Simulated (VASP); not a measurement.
OSZICAR of a VASP run on Si (diamond):

**OSZICAR**
```
       N       E                     dE             d eps       ncg     rms          rms(c)
DAV:   1     0.687791734364E+01    0.68779E+01   -0.34195E+03  1152   0.770E+02
DAV:   2    -0.110749658161E+02   -0.17953E+02   -0.17692E+02  1760   0.860E+01
DAV:   3    -0.112761174126E+02   -0.20115E+00   -0.20113E+00  1408   0.115E+01
DAV:   4    -0.112770934627E+02   -0.97605E-03   -0.97606E-03  1896   0.873E-01
DAV:   5    -0.112770944749E+02   -0.10122E-05   -0.10121E-05  1520   0.174E-02    0.647E+00
DAV:   6    -0.110078125792E+02    0.26928E+00   -0.19981E-01  1232   0.234E+00    0.395E+00
DAV:   7    -0.108998440919E+02    0.10797E+00   -0.30341E-01  1424   0.297E+00    0.456E-01
DAV:   8    -0.108999527523E+02   -0.10866E-03   -0.77242E-03  1328   0.681E-01    0.949E-02
DAV:   9    -0.108999757641E+02   -0.23012E-04   -0.16863E-04  1880   0.995E-02    0.686E-02
DAV:  10    -0.108999781184E+02   -0.23543E-05   -0.28158E-05  1336   0.339E-02    0.264E-02
DAV:  11    -0.108999779457E+02    0.17273E-06   -0.40193E-07  1104   0.575E-03
   1 F= -.17439585E+01 E0= -.17439950E+01  d E =-.174396E+01
       N       E                     dE             d eps       ncg     rms          rms(c)
DAV:   1    -0.881554255377E+01    0.20844E+01   -0.11149E+01  1208   0.211E+01    0.413E+00
DAV:   2    -0.856380632365E+01    0.25174E+00   -0.25439E-01  1616   0.361E+00    0.236E+00
DAV:   3    -0.845626682702E+01    0.10754E+00   -0.25214E-01  1288   0.274E+00    0.730E-01
DAV:   4    -0.845586509467E+01    0.40173E-03   -0.29070E-03  1560   0.506E-01    0.554E-01
DAV:   5    -0.845484027488E+01    0.10248E-02   -0.23812E-04  1456   0.143E-01    0.652E-02
DAV:   6    -0.845484262136E+01   -0.23465E-05   -0.40922E-06  1608   0.194E-02    0.380E-02
DAV:   7    -0.845484090835E+01    0.17130E-05   -0.12594E-07   736   0.424E-03    0.326E-03
DAV:   8    -0.845484102101E+01   -0.11266E-06   -0.10167E-08   672   0.923E-04
   2 F= -.11766988E+01 E0= -.11767567E+01  d E =0.567260E+00
       N       E                     dE             d eps       ncg     rms          rms(c)
DAV:   1    -0.106283618688E+02   -0.21735E+01   -0.52280E+00  1240   0.134E+01    0.264E+00
DAV:   2    -0.105038908094E+02    0.12447E+00   -0.12584E-01  1520   0.254E+00    0.169E+00
DAV:   3    -0.104477151596E+02    0.56176E-01   -0.13549E-01  1288   0.194E+00    0.422E-01
DAV:   4    -0.104475407639E+02    0.17440E-03   -0.17038E-03  1520   0.374E-01    0.304E-01
DAV:   5    -0.104471807058E+02    0.36006E-03   -0.94066E-05  1528   0.877E-02    0.184E-02
DAV:   6    -0.104471804395E+02    0.26635E-06   -0.20506E-06  1432   0.124E-02
   3 F= -.18462864E+01 E0= -.18462810E+01  d E =-.102328E+00
       N       E                     dE             d eps       ncg     rms          rms(c)
DAV:   1    -0.104177576278E+02    0.29423E-01   -0.24063E-03  1232   0.296E-01    0.552E-02
DAV:   2    -0.104177046399E+02    0.52988E-04   -0.54768E-05  1512   0.521E-02    0.333E-02
DAV:   3    -0.104176834307E+02    0.21209E-04   -0.54597E-05  1280   0.390E-02    0.900E-03
DAV:   4    -0.104176836077E+02   -0.17703E-06   -0.60347E-07   840   0.746E-03
   4 F= -.18466464E+01 E0= -.18466374E+01  d E =-.102688E+00
```

**Question.** Which electronic solver shows in the log?

**Answer.** It is blocked Davidson (ALGO = Normal, or the opening steps of other solvers). The INCAR had ALGO = Normal.

**Question.** Can the final energy be trusted as converged?

**Answer.** Self-consistency was reached. It stopped with EDIFF = 1E-6, NELM = 100, NSW = 40 and EDIFFG = -0.02 after 4 ionic steps (PBEsol GGA, plane waves, VASP's PBE PAW potentials (set 64)). Energy and stress use the plane-wave basis of the starting cell.

The compound is Si in the diamond structure. This run relaxes it under an external pressure of 45 GPa, so the F and E0 values in the log include the pressure–volume term and are enthalpies. The diamond structure is hypothetical at this pressure, where silicon takes denser metallic phases. Symmetry was kept, so distortions that lower it aren't found.
